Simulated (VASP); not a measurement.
# NaSbTe3 (perovskite type (invented)) (Pm-3m) in VASP: a series of runs, part 2 of 2

VASP 6.6.1.

**3. Relaxation of cell and atoms, LDA**

This run uses another cell than the first one, of 45.84 Å³/atom.

Input file INCAR:

```
SYSTEM = NaSbTe3
PREC = Accurate ; ENCUT = 600
EDIFF = 1E-6 ; ISMEAR = 0
SIGMA = 0.1 ; LREAL = .FALSE.
LASPH = .TRUE. ; NELM = 60
ALGO = Normal ; ISIF = 3
LWAVE = .FALSE. ; LCHARG = .FALSE.
IBRION = 2 ; NSW = 100
EDIFFG = -0.005
```

Input file KPOINTS:

```
regular mesh
0
G
  6 6 6
  0 0 0
```

Input file POSCAR:

```
NaSbTe3
1.0
    6.1200000000      0.0000000000      0.0000000000
    0.0000000000      6.1200000000      0.0000000000
    0.0000000000      0.0000000000      6.1200000000
Na Sb Te
1 1 3
Direct
    0.0000000000      0.0000000000      0.0000000000
    0.5000000000      0.5000000000      0.5000000000
    0.5000000000      0.5000000000      0.0000000000
    0.5000000000      0.0000000000      0.5000000000
    0.0000000000      0.5000000000      0.5000000000
```

Potentials or basis: VASP PAW LDA potentials, release 64 (Na_pv, Sb, Te).

Started as:

```console
cat potpaw_LDA.64/Na_pv/POTCAR potpaw_LDA.64/Sb/POTCAR potpaw_LDA.64/Te/POTCAR > POTCAR
mpirun -np 1 vasp_std > vasp.out
```

OUTCAR:

```text
SYSTEM = NaSbTe3
   PREC = Accurate
   ENCUT = 600
   EDIFF = 1E-6
   ISMEAR = 0
   LREAL = .FALSE.
   LASPH = .TRUE.
   NELM = 60
   ISIF = 3
   IBRION = 2
   NSW = 100
   EDIFFG = -0.005

 ion  position               nearest neighbor table
   1  0.000  0.000  0.000-
   2  0.500  0.500  0.500-   3 3.06   4 3.06   5 3.06   3 3.06   4 3.06   5 3.06
   3  0.500  0.500  0.000-   2 3.06   2 3.06
   4  0.500  0.000  0.500-   2 3.06   2 3.06
   5  0.000  0.500  0.500-   2 3.06   2 3.06

  LATTYP: Found a simple cubic cell.
 ALAT       =     6.1200000000

  Lattice vectors:

 A1 = (   6.1200000000,   0.0000000000,   0.0000000000)
 A2 = (   0.0000000000,   6.1200000000,   0.0000000000)
 A3 = (   0.0000000000,   0.0000000000,   6.1200000000)

Analysis of symmetry for initial positions (statically):
=====================================================================
 Subroutine PRICEL returns:
 Original cell was already a primitive cell.

 Routine SETGRP: Setting up the symmetry group for a
 simple cubic supercell.

 Subroutine GETGRP returns: Found 48 space group operations
 (whereof 48 operations were pure point group operations)
 out of a pool of 48 trial point group operations.

The static configuration has the point symmetry O_h .

Analysis of symmetry for dynamics (positions and initial velocities):
=====================================================================
 Subroutine PRICEL returns:
 Original cell was already a primitive cell.

 Routine SETGRP: Setting up the symmetry group for a
 simple cubic supercell.

 Subroutine GETGRP returns: Found 48 space group operations
 (whereof 48 operations were pure point group operations)
 out of a pool of 48 trial point group operations.

[... 105 lines left out ...]
   IBRION =      2    ionic relax: 0-MD 1-quasi-New 2-CG
   NFREE  =      1    steps in history (QN), initial steepest desc. (CG)
   ISIF   =      3    stress and relaxation
   ISYM   =      2    0-nonsym 1-usesym 2-fastsym
   POTIM  = 0.5000    time-step for ionic-motion
   TEBEG  =    0.0;   TEEND  =   0.0 temperature during run
   PSTRESS=    0.0 pullay stress
   NELECT =      30.0000    total number of electrons
   NUPDOWN=      -1.0000    fix difference up-down
   EMIN   =  10.00;   EMAX   =-10.00  energy-range for DOS
   EFERMI =   0.00;   METHOD = LEGACY
   ISMEAR =     0;   SIGMA  =   0.10  broadening in eV -4-tet -1-fermi 0-gaus
   EFERMI_NEDOS =   21; number of points for ismear=-14 and -15
   IALGO  =     38    algorithm
   IMIX   =      4    mixing-type and parameters
     AMIX     =   0.40;   BMIX     =  1.00
     AMIX_MAG =   1.60;   BMIX_MAG =  1.00
  volume/ion in A,a.u.               =      45.84       309.37
  Fermi-wavevector in a.u.,A,eV,Ry     =   0.831184  1.570710  9.399813  0.690867
  Thomas-Fermi vector in A             =   1.944028
   LORBIT       =      0    0 simple, 1 ext, 2 COOP (PROOUT), +10 PAW based schemes
   GGA     = CA    functional components
   LHFCALC =     F    Hartree Fock is set to
   AEXX    =    0.0000 exact exchange contribution
   IVDW    =     0    specifies the selected vdW correction
   LEPSILON=     F    determine dielectric tensor
   LRPA    =     F    only Hartree local field effects (RPA)
 conjugate gradient relaxation of ions
 non-spin polarized calculation
 Gauss-broadening in eV      SIGMA  =   0.10
  energy-cutoff  :      600.00
  volume of cell :      229.22
 maximum number of plane-waves:      7689
 NGX is ok and might be reduce to    50
   NGX = 25   NGY = 25   NGZ = 25

--------------------------------------- Ionic step        1  -------------------------------------------

 number of electron      30.0000002 magnetization

 Free energy of the ion-electron system (eV)
  ---------------------------------------------------
  ext. energy  EPLUGINS =         0.00000000
  ---------------------------------------------------
  free energy    TOTEN  =       -16.32777171 eV

  energy without entropy =      -16.28354022  energy(sigma->0) =      -16.30565596

------------------------ aborting loop because EDIFF is reached ----------------------------------------

  FORCE on cell =-STRESS in cart. coord.  units (eV):
  Direction    XX          YY          ZZ          XY          YZ          ZX
  --------------------------------------------------------------------------------------
  -------------------------------------------------------------------------------------
  Total       -6.1614540     -6.1614540     -6.1614540      0.0000000      0.0000000      0.0000000
  in kB      -43.0664949    -43.0664949    -43.0664949      0.0000000      0.0000000      0.0000000
  external PRESSURE =     -43.0664949 kB  Pullay stress =       0.0000000 kB
[... 182 lines left out ...]
--------------------------------------- Ionic step        6  -------------------------------------------

 number of electron      30.0000005 magnetization

 Free energy of the ion-electron system (eV)
  ---------------------------------------------------
  ext. energy  EPLUGINS =         0.00000000
  ---------------------------------------------------
  free energy    TOTEN  =       -17.10776476 eV

  energy without entropy =      -17.09677592  energy(sigma->0) =      -17.10227034

 E-fermi :   3.3237     XC(G=0):  -8.3679

 val. band max:        3.3072507501   @ k =   0.5000   0.0000   0.0000
 cond. band min:       3.3314418605   @ k =   0.5000   0.1667   0.0000
 fundamental gap:      0.0241911103
 Fermi energy:         3.3236772309

 k-point     1 :       0.0000    0.0000    0.0000
  band No.  band energies     occupation
      1     -21.1553      2.00000
      2     -21.1553      2.00000
      3     -21.1553      2.00000
      4      -9.4565      2.00000
      5      -6.6087      2.00000
      6      -6.6087      2.00000
[... 461 lines left out ...]
  FREE ENERGIE OF THE ION-ELECTRON SYSTEM (eV)
  ---------------------------------------------------
  free  energy   TOTEN  =       -17.1077647573 eV

  energy  without entropy=      -17.0967759222  energy(sigma->0) =      -17.10227034

 reached required accuracy - stopping structural energy minimisation
```

CONTCAR:

```text
NaSbTe3
   1.00000000000000
     5.6780719632267651   -0.0000000000000000    0.0000000000000000
    -0.0000000000000000    5.6780719632267651    0.0000000000000000
     0.0000000000000000    0.0000000000000000    5.6780719632267651
  Na              Sb              Te
     1     1     3
Direct
     0.0000000000000000    0.0000000000000000    0.0000000000000000
     0.5000000000000000    0.5000000000000000    0.5000000000000000
     0.5000000000000000    0.5000000000000000    0.0000000000000000
     0.5000000000000000    0.0000000000000000    0.5000000000000000
     0.0000000000000000    0.5000000000000000    0.5000000000000000

  0.00000000E+00  0.00000000E+00  0.00000000E+00
  0.00000000E+00  0.00000000E+00  0.00000000E+00
  0.00000000E+00  0.00000000E+00  0.00000000E+00
  0.00000000E+00  0.00000000E+00  0.00000000E+00
  0.00000000E+00  0.00000000E+00  0.00000000E+00
```

It took 2.4 min on 1 thread of Intel Xeon 6975P-C (Granite Rapids), shared host; peak memory 0.37 GiB.

What came out:

| Item | Value |
| --- | --- |
| Free energy | -17.1078 eV |
| Relaxed volume | 36.61 Å³/atom |
| Relaxed cell | a = 5.678 Å, b = 5.678 Å, c = 5.678 Å, α = 90.00°, β = 90.00°, γ = 90.00° |
| Space group after relaxing (to 0.1 Å) | Pm-3m (No. 221) |
| Energy gained by relaxing | 156.0 meV/atom |
| Ionic steps | 6 |
| Pressure after relaxing | 0.0 GPa |
| Band gap on the k mesh | zero (bands 15 and 16 overlap by 1.26 eV) |

The path:
| step | energy change (eV) | largest force (eV/Å) | pressure (GPa) | volume (Å³) |
| --- | --- | --- | --- | --- |
| 1 | 0.0000 | 0.0000 | -4.31 | 229.22 |
| 2 | -0.7483 | 0.0000 | -1.27 | 190.72 |
| 3 | -0.7800 | 0.0000 | -0.03 | 183.27 |
| 4 | -0.7797 | 0.0000 | 0.12 | 182.42 |
| 5 | -0.7800 | 0.0000 | -0.02 | 183.18 |
| 6 | -0.7800 | 0.0000 | 0.00 | 183.06 |

Final structure:
```cif
data_structure
_symmetry_space_group_name_H-M 'P 1'
_symmetry_Int_Tables_number 1
_cell_length_a 5.6781
_cell_length_b 5.6781
_cell_length_c 5.6781
_cell_angle_alpha 90.000
_cell_angle_beta 90.000
_cell_angle_gamma 90.000
_cell_volume 183.06
loop_
_atom_site_label
_atom_site_type_symbol
_atom_site_fract_x
_atom_site_fract_y
_atom_site_fract_z
_atom_site_occupancy
Na1 Na 0.00000 0.00000 0.00000 1
Sb1 Sb 0.50000 0.50000 0.50000 1
Te1 Te 0.50000 0.50000 0.00000 1
Te2 Te 0.50000 0.00000 0.50000 1
Te3 Te 0.00000 0.50000 0.50000 1
```

Levels at points of the mesh, in eV from the Fermi level:
```csv
k point,band 11,band 12,band 13,band 14,band 15,band 16,band 17,band 18,band 19
"(0.00, 0.00, 0.00)",-0.57,-0.57,-0.57,-0.57,-0.57,-0.57,1.92,4.19,4.19
"(0.50, 0.00, 0.00)",-1.35,-1.35,-0.97,-0.52,-0.52,-0.02,0.70,3.97,4.44
"(0.50, 0.50, 0.00)",-1.61,-1.28,-1.28,-0.92,0.67,0.71,0.71,0.89,3.48
"(0.50, 0.50, 0.50)",-0.89,-0.89,0.22,0.22,0.22,0.70,0.70,0.70,1.82
```

Caveat: the volume moved by over 15 % at a fixed basis, so the end points are rough; spin-orbit coupling is left out, which moves the levels of the heavy elements.
